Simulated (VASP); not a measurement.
Here is the system:

```
CELL_PARAMETERS angstrom
     -1.75153     2.36980     2.59514
      1.75153    -2.36980     2.59514
      1.75153     2.36980    -2.59514
ATOMIC_POSITIONS crystal
  Li 0.73907 0.23907 0.50000
  Li 0.26093 0.76093 0.50000
  C  0.86813 0.00000 0.86813
  C  0.13187 0.00000 0.13187
```

Method: LDA (Ceperley-Alder, Perdew-Zunger), VASP's LDA PAW potentials (set 64) (plane waves; VASP). Run with 520 eV cut-off, 9×9×9 Γ-centred mesh, tetrahedra with Blöchl corrections, potentials Li_sv C.

The cores are frozen, which limits the accuracy of field gradients.

Give the principal components of the electric field gradient (V/Å²) and the asymmetry η at each nucleus.

| atom | Vxx | Vyy | Vzz | η |
|---|---|---|---|---|
| Li1 | -0.2 | -0.2 | 0.4 | - |
| Li2 | -0.2 | -0.2 | 0.4 | - |
| C3 | 37.7 | 36.4 | -74.1 | 0.02 |
| C4 | 37.7 | 36.4 | -74.1 | 0.02 |

The structure comes from a computed database's LiC entry (Immm); how it stands against other phases isn't given here. It was relaxed first, which changed the volume by -6 %.
